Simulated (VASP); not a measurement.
Method: PBE GGA, VASP's PBE PAW potentials (set 64) (plane waves; VASP).

The input files of a VASP run:

POSCAR:
```
Ga31Sb32Si
1
   12.4495035576    -0.0000000000    -0.0000000000
   -0.0000000000    12.4495035576     0.0000000000
    0.0000000000     0.0000000000    12.4495035576
Ga Sb Si
31 32 1
Direct
  0.5000000000   0.0000000000   0.0000000000
  0.7500000000   0.2500000000   0.0000000000
  0.7500000000   0.0000000000   0.2500000000
  0.0000000000   0.0000000000   0.0000000000
  0.2500000000   0.2500000000   0.0000000000
  0.5000000000   0.5000000000   0.0000000000
  0.7500000000   0.7500000000   0.0000000000
  0.2500000000   0.0000000000   0.2500000000
  0.5000000000   0.2500000000   0.2500000000
  0.7500000000   0.5000000000   0.2500000000
  0.5000000000   0.0000000000   0.5000000000
  0.7500000000   0.2500000000   0.5000000000
  0.7500000000   0.0000000000   0.7500000000
  0.0000000000   0.5000000000   0.0000000000
  0.2500000000   0.7500000000   0.0000000000
  0.0000000000   0.2500000000   0.2500000000
  0.2500000000   0.5000000000   0.2500000000
  0.5000000000   0.7500000000   0.2500000000
  0.0000000000   0.0000000000   0.5000000000
  0.2500000000   0.2500000000   0.5000000000
  0.7500000000   0.7500000000   0.5000000000
  0.2500000000   0.0000000000   0.7500000000
  0.5000000000   0.2500000000   0.7500000000
  0.7500000000   0.5000000000   0.7500000000
  0.0000000000   0.7500000000   0.2500000000
  0.0000000000   0.5000000000   0.5000000000
  0.2500000000   0.7500000000   0.5000000000
  0.0000000000   0.2500000000   0.7500000000
  0.2500000000   0.5000000000   0.7500000000
  0.5000000000   0.7500000000   0.7500000000
  0.0000000000   0.7500000000   0.7500000000
  0.6250000000   0.1250000000   0.1250000000
  0.8750000000   0.3750000000   0.1250000000
  0.8750000000   0.1250000000   0.3750000000
  0.1250000000   0.1250000000   0.1250000000
  0.3750000000   0.3750000000   0.1250000000
  0.6250000000   0.6250000000   0.1250000000
  0.8750000000   0.8750000000   0.1250000000
  0.3750000000   0.1250000000   0.3750000000
  0.6253820000   0.3788300000   0.3782570000
  0.8750000000   0.6250000000   0.3750000000
  0.6250000000   0.1250000000   0.6250000000
  0.8750000000   0.3750000000   0.6250000000
  0.8750000000   0.1250000000   0.8750000000
  0.1250000000   0.6250000000   0.1250000000
  0.3750000000   0.8750000000   0.1250000000
  0.1250000000   0.3750000000   0.3750000000
  0.3758670000   0.6265640000   0.3753310000
  0.6250000000   0.8750000000   0.3750000000
  0.1250000000   0.1250000000   0.6250000000
  0.3759950000   0.3788390000   0.6263570000
  0.6230490000   0.6216430000   0.6264250000
  0.8750000000   0.8750000000   0.6250000000
  0.3750000000   0.1250000000   0.8750000000
  0.6250000000   0.3750000000   0.8750000000
  0.8750000000   0.6250000000   0.8750000000
  0.1250000000   0.8750000000   0.3750000000
  0.1250000000   0.6250000000   0.6250000000
  0.3750000000   0.8750000000   0.6250000000
  0.1250000000   0.3750000000   0.8750000000
  0.3750000000   0.6250000000   0.8750000000
  0.6250000000   0.8750000000   0.8750000000
  0.1250000000   0.8750000000   0.8750000000
  0.4995640000   0.4977410000   0.5031610000
```

**KPOINTS**
```
Regular mesh
0
Gamma
  1 1 1
```

**INCAR**
```
! general
SYSTEM  = Ga31Sb32Si
PREC    = Normal
ENCUT   = 400
LREAL   = Auto
LASPH   = .True.
ISYM    = 0
NELECT  = 256.0

! electronic loop
EDIFF   = 1E-5
NELM    = 100
NELMIN  = 4
ALGO    = Fast
LMAXMIX = 4

! smearing
ISMEAR  = 0
SIGMA   = 0.05

! functional
GGA     = PE

! ions
IBRION  = 2
NSW     = 60
ISIF    = 2
EDIFFG  = -0.03

! output
LWAVE   = .False.
LCHARG  = .False.
```

POTCAR, in this order: Ga Sb Si (PBE.64 set). Program: vasp_gam.

Output of the run:

File OUTCAR:
```
 ion  position               nearest neighbor table
   1  0.500  0.000  0.000-  32 2.70  46 2.70  54 2.70  62 2.70
   2  0.750  0.250  0.000-  32 2.70  33 2.70  44 2.70  55 2.70
   3  0.750  0.000  0.250-  32 2.70  34 2.70  38 2.70  49 2.70
   4  0.000  0.000  0.000-  35 2.70  38 2.70  44 2.70  63 2.70
   5  0.250  0.250  0.000-  35 2.70  36 2.70  54 2.70  60 2.70
   6  0.500  0.500  0.000-  36 2.70  37 2.70  55 2.70  61 2.70
   7  0.750  0.750  0.000-  37 2.70  38 2.70  56 2.70  62 2.70
   8  0.250  0.000  0.250-  35 2.70  39 2.70  46 2.70  57 2.70
   9  0.500  0.250  0.250-  32 2.70  36 2.70  39 2.70  40 2.75
  10  0.750  0.500  0.250-  40 2.69  37 2.70  33 2.70  41 2.70
  11  0.500  0.000  0.500-  39 2.70  42 2.70  49 2.70  59 2.70
  12  0.750  0.250  0.500-  34 2.70  42 2.70  43 2.70  40 2.70
  13  0.750  0.000  0.750-  42 2.70  44 2.70  53 2.70  62 2.70
  14  0.000  0.500  0.000-  33 2.70  45 2.70  56 2.70  60 2.70
  15  0.250  0.750  0.000-  45 2.70  46 2.70  61 2.70  63 2.70
  16  0.000  0.250  0.250-  33 2.70  34 2.70  35 2.70  47 2.70
  17  0.250  0.500  0.250-  36 2.70  45 2.70  47 2.70  48 2.72
  18  0.500  0.750  0.250-  48 2.68  46 2.70  37 2.70  49 2.70
  19  0.000  0.000  0.500-  34 2.70  50 2.70  53 2.70  57 2.70
  20  0.250  0.250  0.500-  39 2.70  47 2.70  50 2.70  51 2.74
  21  0.750  0.750  0.500-  41 2.70  49 2.70  53 2.70  52 2.74
  22  0.250  0.000  0.750-  50 2.70  54 2.70  59 2.70  63 2.70
  23  0.500  0.250  0.750-  42 2.70  54 2.70  55 2.70  51 2.71
  24  0.750  0.500  0.750-  52 2.68  43 2.70  55 2.70  56 2.70
...
```

File OSZICAR:
```
...
RMM:   6    -0.235636329053E+03    0.13296E+01   -0.10347E+00   322   0.180E+00    0.121E+01
RMM:   7    -0.235070114776E+03    0.56621E+00   -0.25228E+00   323   0.283E+00    0.107E+00
RMM:   8    -0.235106569191E+03   -0.36454E-01   -0.22674E-01   322   0.107E+00    0.440E-01
RMM:   9    -0.235119070124E+03   -0.12501E-01   -0.60607E-02   327   0.515E-01    0.278E-01
RMM:  10    -0.235121542183E+03   -0.24721E-02   -0.13779E-02   372   0.239E-01    0.163E-01
RMM:  11    -0.235121631176E+03   -0.88993E-04   -0.23662E-03   323   0.960E-02    0.516E-02
RMM:  12    -0.235121615222E+03    0.15954E-04   -0.51852E-04   327   0.504E-02    0.269E-02
RMM:  13    -0.235121629906E+03   -0.14684E-04   -0.13790E-04   320   0.260E-02    0.119E-02
RMM:  14    -0.235121621498E+03    0.84075E-05   -0.31558E-05   227   0.124E-02
   1 F= -.23512162E+03 E0= -.23508336E+03  d E =-.235122E+03
       N       E                     dE             d eps       ncg     rms          rms(c)
DAV:   1    -0.235159514206E+03   -0.37884E-01   -0.74391E-01   356   0.148E+00    0.330E-01
RMM:   2    -0.235164359617E+03   -0.48454E-02   -0.54908E-02   322   0.366E-01    0.108E-01
RMM:   3    -0.235165175813E+03   -0.81620E-03   -0.81612E-03   331   0.159E-01    0.506E-02
RMM:   4    -0.235165321052E+03   -0.14524E-03   -0.17053E-03   355   0.706E-02    0.383E-02
RMM:   5    -0.235165327453E+03   -0.64014E-05   -0.20604E-04   310   0.302E-02    0.105E-02
RMM:   6    -0.235165334629E+03   -0.71759E-05   -0.61306E-05   253   0.158E-02
   2 F= -.23516533E+03 E0= -.23512706E+03  d E =-.437131E-01
       N       E                     dE             d eps       ncg     rms          rms(c)
DAV:   1    -0.235172958332E+03   -0.76309E-02   -0.38821E-01   340   0.107E+00    0.238E-01
RMM:   2    -0.235175500685E+03   -0.25424E-02   -0.28787E-02   322   0.267E-01    0.778E-02
RMM:   3    -0.235175924762E+03   -0.42408E-03   -0.42981E-03   332   0.116E-01    0.374E-02
RMM:   4    -0.235175997601E+03   -0.72838E-04   -0.88053E-04   352   0.516E-02    0.283E-02
RMM:   5    -0.235176001461E+03   -0.38599E-05   -0.10967E-04   288   0.223E-02    0.796E-03
RMM:   6    -0.235176005370E+03   -0.39095E-05   -0.32536E-05   214   0.116E-02
   3 F= -.23517601E+03 E0= -.23513771E+03  d E =-.543839E-01
       N       E                     dE             d eps       ncg     rms          rms(c)
DAV:   1    -0.235176071106E+03   -0.69645E-04   -0.41073E-03   372   0.110E-01    0.242E-02
RMM:   2    -0.235176099447E+03   -0.28342E-04   -0.31593E-04   321   0.281E-02    0.768E-03
RMM:   3    -0.235176104241E+03   -0.47933E-05   -0.48390E-05   230   0.125E-02    0.439E-03
RMM:   4    -0.235176105039E+03   -0.79868E-06   -0.94713E-06   190   0.558E-03
   4 F= -.23517611E+03 E0= -.23513781E+03  d E =-.544835E-01
       N       E                     dE             d eps       ncg     rms          rms(c)
DAV:   1    -0.235179422999E+03   -0.33188E-02   -0.60016E-02   340   0.458E-01    0.935E-02
RMM:   2    -0.235179754267E+03   -0.33127E-03   -0.38849E-03   322   0.104E-01    0.305E-02
RMM:   3    -0.235179810764E+03   -0.56497E-04   -0.60108E-04   332   0.446E-02    0.145E-02
RMM:   4    -0.235179819828E+03   -0.90635E-05   -0.11631E-04   302   0.197E-02    0.112E-02
RMM:   5    -0.235179820452E+03   -0.62396E-06   -0.15184E-05   198   0.858E-03
   5 F= -.23517982E+03 E0= -.23514154E+03  d E =-.371541E-02
       N       E                     dE             d eps       ncg     rms          rms(c)
DAV:   1    -0.235180972810E+03   -0.11530E-02   -0.12084E-01   340   0.650E-01    0.134E-01
RMM:   2    -0.235181641907E+03   -0.66910E-03   -0.78587E-03   322   0.149E-01    0.435E-02
RMM:   3    -0.235181757676E+03   -0.11577E-03   -0.12250E-03   332   0.638E-02    0.206E-02
RMM:   4    -0.235181777548E+03   -0.19872E-04   -0.24546E-04   344   0.283E-02    0.163E-02
RMM:   5    -0.235181778674E+03   -0.11255E-05   -0.28874E-05   219   0.119E-02
   6 F= -.23518178E+03 E0= -.23514352E+03  d E =-.567363E-02
       N       E                     dE             d eps       ncg     rms          rms(c)
DAV:   1    -0.235183939045E+03   -0.21615E-02   -0.44098E-02   348   0.402E-01    0.673E-02
RMM:   2    -0.235184098464E+03   -0.15942E-03   -0.20000E-03   322   0.792E-02    0.238E-02
RMM:   3    -0.235184132536E+03   -0.34072E-04   -0.34829E-04   333   0.349E-02    0.121E-02
RMM:   4    -0.235184138648E+03   -0.61113E-05   -0.64295E-05   259   0.155E-02
   7 F= -.23518414E+03 E0= -.23514593E+03  d E =-.235997E-02
       N       E                     dE             d eps       ncg     rms          rms(c)
DAV:   1    -0.235185114153E+03   -0.98162E-03   -0.28998E-01   340   0.103E+00    0.171E-01
RMM:   2    -0.235186170741E+03   -0.10566E-02   -0.13159E-02   322   0.203E-01    0.606E-02
RMM:   3    -0.235186397590E+03   -0.22685E-03   -0.23019E-03   334   0.896E-02    0.319E-02
RMM:   4    -0.235186439725E+03   -0.42135E-04   -0.44086E-04   353   0.398E-02    0.215E-02
RMM:   5    -0.235186443995E+03   -0.42701E-05   -0.57207E-05   268   0.170E-02
   8 F= -.23518644E+03 E0= -.23514839E+03  d E =-.466532E-02
       N       E                     dE             d eps       ncg     rms          rms(c)
DAV:   1    -0.235187405422E+03   -0.96570E-03   -0.27101E-02   372   0.317E-01    0.466E-02
RMM:   2    -0.235187494758E+03   -0.89336E-04   -0.11376E-03   322   0.596E-02    0.175E-02
RMM:   3    -0.235187515249E+03   -0.20491E-04   -0.21235E-04   334   0.263E-02    0.902E-03
RMM:   4    -0.235187518725E+03   -0.34762E-05   -0.37580E-05   221   0.118E-02
   9 F= -.23518752E+03 E0= -.23514959E+03  d E =-.107473E-02
       N       E                     dE             d eps       ncg     rms          rms(c)
DAV:   1    -0.235187804761E+03   -0.28951E-03   -0.10896E-01   324   0.635E-01    0.922E-02
RMM:   2    -0.235188157481E+03   -0.35272E-03   -0.45026E-03   322   0.119E-01    0.352E-02
RMM:   3    -0.235188236626E+03   -0.79145E-04   -0.83252E-04   337   0.520E-02    0.178E-02
RMM:   4    -0.235188250733E+03   -0.14107E-04   -0.15196E-04   329   0.233E-02    0.123E-02
RMM:   5    -0.235188252672E+03   -0.19395E-05   -0.24192E-05   205   0.104E-02
  10 F= -.23518825E+03 E0= -.23515062E+03  d E =-.180868E-02
       N       E                     dE             d eps       ncg     rms          rms(c)
DAV:   1    -0.235189425945E+03   -0.11752E-02   -0.15208E-02   348   0.233E-01    0.511E-02
RMM:   2    -0.235189515523E+03   -0.89578E-04   -0.11198E-03   322   0.571E-02    0.166E-02
RMM:   3    -0.235189530847E+03   -0.15324E-04   -0.16869E-04   328   0.245E-02    0.737E-03
RMM:   4    -0.235189533443E+03   -0.25962E-05   -0.31147E-05   217   0.109E-02
  11 F= -.23518953E+03 E0= -.23515206E+03  d E =-.128077E-02
       N       E                     dE             d eps       ncg     rms          rms(c)
DAV:   1    -0.235190038973E+03   -0.50813E-03   -0.30597E-02   340   0.330E-01    0.724E-02
RMM:   2    -0.235190220780E+03   -0.18181E-03   -0.22709E-03   322   0.813E-02    0.236E-02
RMM:   3    -0.235190252660E+03   -0.31880E-04   -0.34797E-04   329   0.351E-02    0.108E-02
RMM:   4    -0.235190258700E+03   -0.60399E-05   -0.69635E-05   262   0.157E-02
  12 F= -.23519026E+03 E0= -.23515303E+03  d E =-.200603E-02
       N       E                     dE             d eps       ncg     rms          rms(c)
DAV:   1    -0.235190636900E+03   -0.38424E-03   -0.51911E-03   356   0.138E-01    0.338E-02
RMM:   2    -0.235190658898E+03   -0.21998E-04   -0.34632E-04   322   0.322E-02    0.119E-02
RMM:   3    -0.235190662845E+03   -0.39467E-05   -0.55617E-05   249   0.140E-02    0.497E-03
RMM:   4    -0.235190663688E+03   -0.84304E-06   -0.96356E-06   190   0.625E-03
  13 F= -.23519066E+03 E0= -.23515366E+03  d E =-.404988E-03
```

### OUTCAR
```
------------------------ aborting loop because EDIFF is reached ----------------------------------------
  FORCE on cell =-STRESS in cart. coord.  units (eV):
  Direction    XX          YY          ZZ          XY          YZ          ZX
  --------------------------------------------------------------------------------------
  Total        4.4618837      4.5094653      4.4162306     -0.4370361     -0.4290299     -1.5727647
  in kB        3.7048679      3.7443767      3.6669605     -0.3628873     -0.3562395     -1.3059250
  external PRESSURE =       3.7054017 kB  Pullay stress =       0.0000000 kB
  volume of cell :     1929.55
      direct lattice vectors                 reciprocal lattice vectors
    12.449503558  0.000000000  0.000000000     0.080324488  0.000000000  0.000000000
     0.000000000 12.449503558  0.000000000     0.000000000  0.080324488  0.000000000
     0.000000000  0.000000000 12.449503558     0.000000000  0.000000000  0.080324488
  FREE ENERGIE OF THE ION-ELECTRON SYSTEM (eV)
  ---------------------------------------------------
  free  energy   TOTEN  =      -235.1906636878 eV

  energy  without entropy=     -235.1166523661  energy(sigma->0) =     -235.15365803

 reached required accuracy - stopping structural energy minimisation
```
(Selected blocks of OUTCAR.)

File CONTCAR:
```
Ga31Sb32Si
   1.00000000000000
    12.4495035575999999    0.0000000000000000    0.0000000000000000
     0.0000000000000000   12.4495035575999999    0.0000000000000000
     0.0000000000000000    0.0000000000000000   12.4495035575999999
  Ga              Sb              Si
    31    32     1
Direct
     0.5001394850538128    0.0004281200878807    0.0005575592889884
     0.7506279873027868    0.2488993909918999    0.0012555356497869
     0.7505636488245777    0.0006443262280615    0.2495123583931502
     0.9998510474811522    0.9995013868166337    0.9997789809545231
     0.2495181563902084    0.2491976050994301    0.9992394264608666
     0.4997656016238284    0.4993589158493362    0.0001527930190284
     0.7504833176556543    0.7502581144802982    0.9988770735518673
     0.2495475842335822    0.9991131334442664    0.2495422755032496
     0.4979516495685097    0.2503513914405573    0.2505475349056102
     0.7497586444649890    0.5021384153009040    0.2503050409506637
     0.4997708594413577    0.9997276762256219    0.4996562002443264
     0.7498307908099779    0.2500347596348906    0.5021497488068075
     0.7503381461020323    0.9988734832162884    0.7503358509733047
     0.9997973653786555    0.4996377458119766    0.0006313473688959
     0.2491758256474277    0.7504907235654689    0.0013268893087872
     0.9992019265620717    0.2492583770212709    0.2494984439787409
     0.2502865224382624    0.4979237958637517    0.2502780388265540
     0.5020339687480025    0.7496853789677517    0.2501265818491749
     0.9995453694214267    0.9999526166904775    0.5001331447007922
     0.2503889564685279    0.2502188636319554    0.4981781148393042
     0.7495298576146954    0.7493729269307603    0.4981237604474167
     0.2493848707330068    0.0007043182081331    0.7505140670256678
     0.5020166778649033    0.2500059122767577    0.7498332390885166
     0.7499402877554358    0.4978079999128961    0.7501355212084330
     0.0009036901300866    0.7504440206046480    0.2494992464536909
     0.0000344191586797    0.4994476879520776    0.4996613440894070
     0.2499688059522848    0.7498479196093829    0.5020136729101029
     0.0010575390640979    0.2489741513364787    0.7505074946474098
     0.2497301054691067    0.5019542960583023    0.7500897162171913
     0.4979346593972931    0.7499151310751614    0.7502777042109583
     0.9987327264179076    0.7505006746686751    0.7503390751770989
     0.6247007126113534    0.1263428714952079    0.1265492412882613
     0.8739730896324931    0.3755101444006297    0.1263284286828712
     0.8741370485669018    0.1262825818716548    0.3754235346219152
     0.1248834716304319    0.1249564666167673    0.1248977290287740
     0.3744840557990354    0.3747195221990793    0.1243658520674816
     0.6254847077863349    0.6257488782559578    0.1238824906130650
     0.8751023664251842    0.8751973853708156    0.1249439130396824
     0.3746383637809077    0.1245757197016082    0.3747423269155867
     0.6233086375763327    0.3772892341830039    0.3771168135683415
     0.8762208940953952    0.6259189169994435    0.3747509197647942
     0.6253957445970978    0.1240629166224981    0.6254379870588711
     0.8762889613569995    0.3747602259297124    0.6257716804710400
     0.8751022821063472    0.1249670083297506    0.8751152464339627
     0.1259493648413591    0.6247628029660351    0.1262882970944042
     0.3756042419140674    0.8746081731169647    0.1261283880584696
     0.1242905773514864    0.3746413924004389    0.3744835771561074
     0.3770802001845151    0.6233371004940264    0.3771027076430792
     0.6256924268694074    0.8762695613076563    0.3747092290389363
     0.1260812640326474    0.1260871816738538    0.6246241327452690
     0.3771371243532327    0.3774800326400659    0.6232501752289024
     0.6229223930526282    0.6232107583803138    0.6233734820969367
     0.8738780695698241    0.8743480466077169    0.6245274497440323
     0.3754829013399074    0.1261511874940841    0.8742995875955781
     0.6257690682338731    0.3745113751249433    0.8763955922303811
     0.8745561130697411    0.6248464917763810    0.8745221245533560
     0.1258567820612576    0.8747226090454593    0.3755757352524271
     0.1237443105784431    0.6258495269883719    0.6253829522515832
     0.3746112781251258    0.8763780907783065    0.6256360797944650
     0.1256227259055713    0.3754843963867537    0.8747128883810616
     0.3744034368596025    0.6258456035607847    0.8764648640168089
     0.6247015195744978    0.8748983440003604    0.8747278695885351
     0.1249152223644399    0.8751874606697940    0.8750879771700175
     0.5000271505792234    0.4999957336095642    0.4998339457546824
```

The cell is charged, with a uniform compensating background. The supercell is sampled at Γ alone, which is coarse: total energies, pressure and levels can be off, energies of defects by several tenths of an eV.

The cell is a supercell with a defect, built from GaSb (zinc blende): Si_Ga, charge +1. The run is not spin-polarised, so no state with unpaired spins was tried. It ends without a gap: three levels at the Fermi level are partly filled (1.56, 1.38 and 1.06 electrons). Real GaSb is a semiconductor, so the energy and relaxation here are not those of a cleanly ionised donor with a full valence band.
